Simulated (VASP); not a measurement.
Calculation: PBEsol GGA, VASP's PBE PAW potentials (set 64) (plane waves; VASP 6.6.1).

The input files of a VASP run:

File KPOINTS_OPT:
```
k-points along high-symmetry lines
15
Line-mode
Reciprocal
  0.000000   0.000000   0.000000 ! GAMMA
  0.500000   0.500000   0.000000 ! S

  0.000000   0.000000   0.000000 ! GAMMA
  0.000000   0.000000   0.500000 ! Z

  0.000000   0.000000   0.000000 ! GAMMA
  0.500000   0.000000   0.000000 ! X

  0.000000   0.000000   0.000000 ! GAMMA
  0.000000   0.500000   0.000000 ! Y

  0.000000   0.000000   0.000000 ! GAMMA
  0.500000   0.000000   0.500000 ! U

  0.000000   0.000000   0.000000 ! GAMMA
  0.000000   0.500000   0.500000 ! T

  0.500000   0.500000   0.000000 ! S
  0.500000   0.500000   0.500000 ! R

  0.000000   0.000000   0.500000 ! Z
  0.500000   0.500000   0.500000 ! R
```

### POSCAR
```
ZnSe
1
    4.0273312464     0.0000000000     0.0000000000
    0.0000000000     4.0273312464     0.0000000000
    0.0000000000     0.0000000000     5.5782687971
Zn Se
2 2
Direct
  0.0000000000   0.0000000000   0.0000000000
  0.5000000000   0.5000000000   0.5000000000
  0.5000000000   0.0000000000   0.2500000000
  0.0000000000   0.5000000000   0.7500000000
```

KPOINTS:
```
Regular mesh
0
G
 6 6 4
```

### INCAR
```
SYSTEM = ZnSe
PREC = Accurate
ENCUT = 400
EDIFF = 1E-6
NELM = 100
ALGO = Normal
LREAL = .FALSE.
LASPH = .TRUE.
ISMEAR = 0
SIGMA = 0.05
GGA = PS
LMAXMIX = 4
LWAVE = .TRUE.
LCHARG = .FALSE.
LORBIT = 11
ISIF = 2
```

POTCAR, in this order: Zn Se (PBE.64 set). Program: vasp_std.

Output of the run:

File OUTCAR:
```
 ion  position               nearest neighbor table
   1  0.000  0.000  0.000-   3 2.45   4 2.45   4 2.45   3 2.45
   2  0.500  0.500  0.500-   3 2.45   4 2.45   3 2.45   4 2.45
   3  0.500  0.000  0.250-   1 2.45   2 2.45   2 2.45   1 2.45
   4  0.000  0.500  0.750-   1 2.45   2 2.45   1 2.45   2 2.45
  LATTYP: Found a simple tetragonal cell.
 ALAT       =     4.0273312464
 C/A-ratio  =     1.3851030511
 Subroutine PRICEL returns following result:
  LATTYP: Found a body centered tetragonal cell.
 ALAT       =     4.0273312464
 C/A-ratio  =     1.3851030511
 Subroutine GETGRP returns: Found  8 space group operations
The static configuration has the point symmetry D_2d.
The dynamic configuration has the point symmetry D_2d.
 Subroutine INISYM returns: Found  8 space group operations
 Subroutine IBZKPT returns following result:
 Found     30 irreducible k-points:

 Following reciprocal coordinates:
            Coordinates               Weight
  0.000000  0.000000  0.000000      1.000000
  0.166667  0.000000  0.000000      4.000000
  0.333333  0.000000  0.000000      4.000000
  0.500000  0.000000  0.000000      2.000000
  0.166667  0.166667  0.000000      4.000000
  0.333333  0.166667  0.000000      8.000000
  0.500000  0.166667  0.000000      4.000000
  0.333333  0.333333  0.000000      4.000000
  0.500000  0.333333  0.000000      4.000000
  0.500000  0.500000  0.000000      1.000000
  0.000000  0.000000  0.250000      2.000000
  0.166667  0.000000  0.250000      8.000000
  0.333333  0.000000  0.250000      8.000000
  0.500000  0.000000  0.250000      4.000000
  0.166667  0.166667  0.250000      8.000000
  0.333333  0.166667  0.250000     16.000000
  0.500000  0.166667  0.250000      8.000000
  0.333333  0.333333  0.250000      8.000000
  0.500000  0.333333  0.250000      8.000000
...
```

### OSZICAR
```
       N       E                     dE             d eps       ncg     rms          rms(c)
DAV:   1     0.199927413221E+03    0.19993E+03   -0.14927E+04  1320   0.158E+03
DAV:   2     0.248684987009E+01   -0.19744E+03   -0.19198E+03  1428   0.323E+02
DAV:   3    -0.138829933700E+02   -0.16370E+02   -0.16315E+02  1596   0.990E+01
DAV:   4    -0.141435227173E+02   -0.26053E+00   -0.26040E+00  1452   0.129E+01
DAV:   5    -0.141458361021E+02   -0.23134E-02   -0.23130E-02  1592   0.116E+00    0.698E+00
DAV:   6    -0.135475357883E+02    0.59830E+00   -0.17653E+00  1704   0.392E+01    0.535E+00
DAV:   7    -0.135418560945E+02    0.56797E-02   -0.10058E+00  1356   0.636E+00    0.218E+00
DAV:   8    -0.135368223870E+02    0.50337E-02   -0.27324E-02  1736   0.263E+00    0.696E-01
DAV:   9    -0.135360236086E+02    0.79878E-03   -0.70788E-03  1586   0.168E+00    0.108E-01
DAV:  10    -0.135360523814E+02   -0.28773E-04   -0.61561E-04  1554   0.350E-01    0.631E-02
DAV:  11    -0.135361221418E+02   -0.69760E-04   -0.20433E-04  1622   0.150E-01    0.141E-02
DAV:  12    -0.135361189496E+02    0.31922E-05   -0.71687E-05  1808   0.160E-01    0.470E-03
DAV:  13    -0.135361198981E+02   -0.94851E-06   -0.74982E-06  1418   0.326E-02
   1 F= -.13536120E+02 E0= -.13536120E+02  d E =-.929912E-16
       N       E                     dE             ncg
       N       E                     dE             ncg
       N       E                     dE             ncg
       N       E                     dE             ncg
```

File OUTCAR:
```
------------------------ aborting loop because EDIFF is reached ----------------------------------------
  FORCE on cell =-STRESS in cart. coord.  units (eV):
  Direction    XX          YY          ZZ          XY          YZ          ZX
  --------------------------------------------------------------------------------------
  Total       -0.5605689     -0.5605689     -0.1813938      0.0000000      0.0000000     -0.0000000
  in kB       -9.9267125     -9.9267125     -3.2121728      0.0000000      0.0000000     -0.0000000
  external PRESSURE =      -7.6885326 kB  Pullay stress =       0.0000000 kB
  volume of cell :       90.48
      direct lattice vectors                 reciprocal lattice vectors
     4.027331246  0.000000000  0.000000000     0.248303390  0.000000000  0.000000000
     0.000000000  4.027331246  0.000000000     0.000000000  0.248303390  0.000000000
     0.000000000  0.000000000  5.578268797     0.000000000  0.000000000  0.179267087
  FREE ENERGIE OF THE ION-ELECTRON SYSTEM (eV)
  ---------------------------------------------------
  free  energy   TOTEN  =       -13.5361198981 eV

  energy  without entropy=      -13.5361198981  energy(sigma->0) =      -13.53611990

 total charge

# of ion       s       p       d       tot
------------------------------------------
    1        0.539   0.455   9.784  10.778
    2        0.539   0.455   9.784  10.778
    3        1.438   2.415   0.031   3.883
    4        1.438   2.415   0.031   3.883
--------------------------------------------------
tot          3.954   5.740  19.629  29.323
```
(Selected blocks of OUTCAR.)

File OUTCAR:
```
 val. band max:        1.5902962860   @ k =   0.0000   0.0000   0.0000

 cond. band min:       2.7327866259   @ k =   0.0000   0.0000   0.0000


 Fermi energy:         1.8566424746

 k-point     1 :       0.0000    0.0000    0.0000
  band No.  band energies     occupation
      1     -11.7832      2.00000
      2     -10.6786      2.00000
      3      -5.0381      2.00000
      4      -5.0381      2.00000
      5      -5.0290      2.00000
      6      -5.0170      2.00000
      7      -4.7789      2.00000
      8      -4.7789      2.00000
      9      -4.6602      2.00000
     10      -4.6560      2.00000
     11      -4.6063      2.00000
     12      -4.4619      2.00000
     13      -3.1931      2.00000
     14      -0.7637      2.00000
     15      -0.7637      2.00000
     16       1.5166      2.00000
     17       1.5166      2.00000
     18       1.5903      2.00000
     19       2.7328      0.00000
     20       4.3043      0.00000
     21       4.7803      0.00000
     22       7.2719      0.00000

 k-point     2 :       0.1667    0.0000    0.0000
  band No.  band energies     occupation
      1     -11.6632      2.00000
      2     -10.6858      2.00000
      3      -5.0334      2.00000
      4      -5.0219      2.00000
      5      -5.0042      2.00000
      6      -4.9756      2.00000
      7      -4.8004      2.00000
      8      -4.7688      2.00000
      9      -4.6656      2.00000
     10      -4.6545      2.00000
     11      -4.6204      2.00000
     12      -4.4066      2.00000
     13      -3.1870      2.00000
     14      -1.3274      2.00000
     15      -0.5786      2.00000
     16       0.1109      2.00000
     17       1.1549      2.00000
     18       1.4225      2.00000
     19       3.9358      0.00000
     20       4.6749      0.00000
     21       5.8576      0.00000
     22       7.0610      0.00000

 k-point     3 :       0.3333    0.0000    0.0000
  band No.  band energies     occupation
      1     -11.3531      2.00000
...
```

The compound is ZnSe in the zinc blende structure. This cell is a film held at an in-plane strain of +1 % and +1 %.
